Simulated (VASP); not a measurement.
Energy against volume of Mg2Sn (antifluorite). All values below come from r2SCAN meta-GGA, VASP's PBE PAW potentials (set 64) (plane waves; VASP). Numerical set-up: 520 eV cut-off, 6×6×6 Γ-centred mesh, Gaussian smearing of 0.050 eV, potentials Mg Sn_d.

```
V (Å³/atom)  E (eV/atom)
-----------  -----------
24.789         -11.26479
25.555         -11.26899
26.322         -11.26636
27.088         -11.25790
```

Question: Fit these four points and predict the energy of the run at 24.022 Å³/atom.

Answer: A cubic in V^(−2/3), the third-order Birch-Murnaghan form, passes through the four points with V0 = 25.62 Å³/atom and B0 = 47 GPa, and gives -11.2526 eV/atom there. The run gave -11.2526 eV/atom, -0.1 meV/atom from the fit; all five points give B0 = 47 GPa.

The compound is Mg2Sn in the antifluorite structure. It was relaxed first.
